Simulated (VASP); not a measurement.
Input:

```
CELL_PARAMETERS angstrom
      1.90853     1.10189     6.06153
     -1.90853     1.10189     6.06153
      0.00000    -2.20378     6.06153
ATOMIC_POSITIONS crystal
  Cd 0.00000 0.00000 0.00000
  Cl 0.74546 0.74546 0.74546
  Cl 0.25454 0.25454 0.25454
```

Computed with PBEsol GGA, VASP's PBE PAW potentials (set 64) (plane waves; VASP). Run with 480 eV cut-off, 6×6×6 Γ-centred mesh, Gaussian smearing of 0.050 eV, potentials Cd Cl.

Each relaxation starts from this cell; other phases were not tried.

Problem. The cell is relaxed at 20 GPa. What happens?

Solution. The volume per atom goes from 25.49 to 17.98 Å³ (-29.5 %), and the cell becomes a = b = 3.4769 Å, c = 15.4592 Å, α = β = 90.00°, γ = 120.00°, space group R-3m. The gap on the mesh goes from 3.55 to 3.62 eV.

Failed runs are left out, and for metals the shear rows, which the mesh's noise covers.

The structure comes from a computed database's CdCl2 entry (R-3m); how it stands against other phases isn't given here.
